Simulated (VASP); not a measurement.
Consider the following.

```yaml
crystal:
  lattice:
    - [1.85298, -3.20945, 0.00000]
    - [1.85298, 3.20945, 0.00000]
    - [0.00000, 0.00000, 6.16907]
  atoms:
    - { symbol: Hf, position: [0.00000, 0.00000, 0.00000] }
    - { symbol: Se, position: [0.33333, 0.66667, 0.25490] }
    - { symbol: Se, position: [0.66667, 0.33333, 0.74510] }
```

Level of theory: PBEsol GGA, VASP's PBE PAW potentials (set 64) (plane waves; VASP). Numerical set-up: 400 eV cut-off, 7×7×4 Γ-centred mesh, Gaussian smearing of 0.050 eV, potentials Hf_pv Se.

Without a dispersion term in the relaxation, distances and binding between the weakly bound layers, chains or molecules are unreliable, and so is what depends on them.

Problem. What does the run give for the energy per atom (σ→0)?

Solution. 
```json
{
  "energy per atom (σ→0)": "-7.397 eV/atom"
}
```

Only differences to runs with the same potentials and settings are physical.

The compound is HfSe2 in the 1T layered structure. It was relaxed first. The start is the result of an earlier pass.
